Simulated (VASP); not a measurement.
Calculation: HSE06 screened hybrid, VASP's PBE PAW potentials (set 64) (plane waves; VASP 6.6.1).

VASP input:

### KPOINTS
```
Automatic mesh
0
gamma
  1 1 1
0 0 0
```

### POSCAR
```
Ga31As32
11.522210
  1.0000000366   0.0000000000   0.0000000000
  0.0000000000   1.0000000366   0.0000000000
  0.0000000000   0.0000000000   1.0000000366
Ga As
31 32
direct
  0.5001770814   0.0004249002   0.0001962088
  0.7491105714   0.2507031234   0.9995463371
  0.7492809138   0.9992041000   0.2510570161
  0.0000699127   0.9998520734   0.0000472038
  0.2511307911   0.2508309226   0.0009195907
  0.5000007105   0.5000235570   0.0003498244
  0.7490543546   0.7489084226   0.0007855484
  0.2512954537   0.0011213445   0.2513041722
  0.5056162192   0.2546393655   0.2547524248
  0.7456149531   0.4943855817   0.2545923615
  0.5000207546   0.0002982096   0.5001028220
  0.7454683501   0.2546975504   0.4945605258
  0.7488822674   0.0008529974   0.7489761355
  0.9999762327   0.4994777648   0.0002701307
  0.2510345792   0.7490788898   0.9994423012
  0.0008181585   0.2507474920   0.2509844786
  0.2539885740   0.5044252354   0.2540541408
  0.4955419343   0.7461100963   0.2538557881
  0.9999310839   0.0002911238   0.4999125339
  0.2543032385   0.2543086902   0.5051870330
  0.7463414621   0.7462521577   0.5044549917
  0.2510216411   0.9992310603   0.7491988747
  0.4950820968   0.2544213407   0.7457116673
  0.7460426185   0.5043034772   0.7461222880
  0.9993133603   0.7490687725   0.2511507165
  0.0000782662   0.5000660805   0.5001407943
  0.2537921216   0.7462161410   0.4955778464
  0.9993639374   0.2508617029   0.7491078094
  0.2542277812   0.4947123672   0.7459740175
  0.5045926611   0.7461897245   0.7463173826
  0.0007246624   0.7489448727   0.7490603800
  0.6252429350   0.1251817649   0.1254435303
  0.8749177057   0.3747189933   0.1252757393
  0.8748406359   0.1252691732   0.3748805522
  0.1253511040   0.1253002100   0.1253601264
  0.3756216212   0.3753060306   0.1268091609
  0.6247698065   0.6244748351   0.1267033881
  0.8747332636   0.8746981253   0.1253668415
  0.3756442132   0.1269803563   0.3756599089
  0.6141523257   0.3863373183   0.3860778020
  0.8735756511   0.6244832736   0.3753875699
  0.6245982119   0.1268505136   0.6244891504
  0.8735929841   0.3753087996   0.6245643266
  0.8747004642   0.1253080525   0.8747703135
  0.1250566662   0.6252114105   0.1252252026
  0.3748867565   0.8752021846   0.1251492139
  0.1264704461   0.3753546737   0.3755612048
  0.3838196637   0.6164601704   0.3840197521
  0.6246125347   0.8737587851   0.3754622115
  0.1251479685   0.1251103958   0.6252365296
  0.3849541340   0.3854924567   0.6150414091
  0.6161996131   0.6165136438   0.6162623294
  0.8749963523   0.8751416621   0.6252148268
  0.3748778082   0.1252484371   0.8749385682
  0.6245417579   0.3753133716   0.8738213194
  0.8749595923   0.6250940908   0.8750229069
  0.1250299469   0.8752331993   0.3749063796
  0.1264717361   0.6245927432   0.6247947502
  0.3754327652   0.8737399026   0.6247168230
  0.1250637850   0.3747604772   0.8751637244
  0.3753493664   0.6245667688   0.8737889868
  0.6251429812   0.8751693355   0.8751635586
  0.1253014603   0.8747007072   0.8747595472
```

**INCAR**
```
SYSTEM = Ga31As32
PREC = Normal
ENCUT = 400
EDIFF = 1E-5
NELM = 50
ALGO = Normal
LREAL = Auto
LASPH = .TRUE.
ISMEAR = 0
SIGMA = 0.05
GGA = PE
LMAXMIX = 4
LWAVE = .FALSE.
LCHARG = .FALSE.
NELMIN = 4
ISYM = 0
NELECT = 254.0
ISPIN = 2
NUPDOWN = 2
MAGMOM = 63*0.0317
LORBIT = 10
HFSCREEN = 0.2
AEXX = 0.25
LHFCALC = .TRUE.
PRECFOCK = Fast
ISIF = 0
```

POTCAR, in this order: Ga As (PBE.64 set). Program: vasp_gam. Read from the step before: WAVECAR.

The cell is charged, with a uniform compensating background. The supercell is sampled at Γ alone, which is coarse: total energies, pressure and levels can be off, energies of defects by several tenths of an eV.

**Question.** Estimate the energy per atom (σ→0).

**Answer.** 
```
Item                           Result
---------------------  --------------
energy per atom (σ→0)  -4.806 eV/atom
```

OSZICAR:
```
...
DAV:   5    -0.302775790313E+03    0.59447E-02   -0.13364E-02   752   0.188E-01    0.169E+00
DAV:   6    -0.302773251292E+03    0.25390E-02   -0.17718E-03   704   0.700E-02    0.969E-01
DAV:   7    -0.302772309422E+03    0.94187E-03   -0.72918E-04   704   0.467E-02    0.538E-01
DAV:   8    -0.302772050496E+03    0.25893E-03   -0.33864E-04   704   0.307E-02    0.290E-01
DAV:   9    -0.302771985282E+03    0.65214E-04   -0.82520E-05   712   0.158E-02    0.157E-01
DAV:  10    -0.302771972541E+03    0.12741E-04   -0.34966E-05   464   0.969E-03    0.868E-02
DAV:  11    -0.302771975776E+03   -0.32351E-05   -0.25984E-05   424   0.745E-03
   1 F= -.30277198E+03 E0= -.30277195E+03  d E =-.482523E-04  mag=     2.0000
```

The cell is a supercell with a defect, built from GaAs (zinc blende): vac_Ga, charge -1, with the cell's moment held at 2 μB by NUPDOWN. The cell's shape comes from a PBE relaxation.
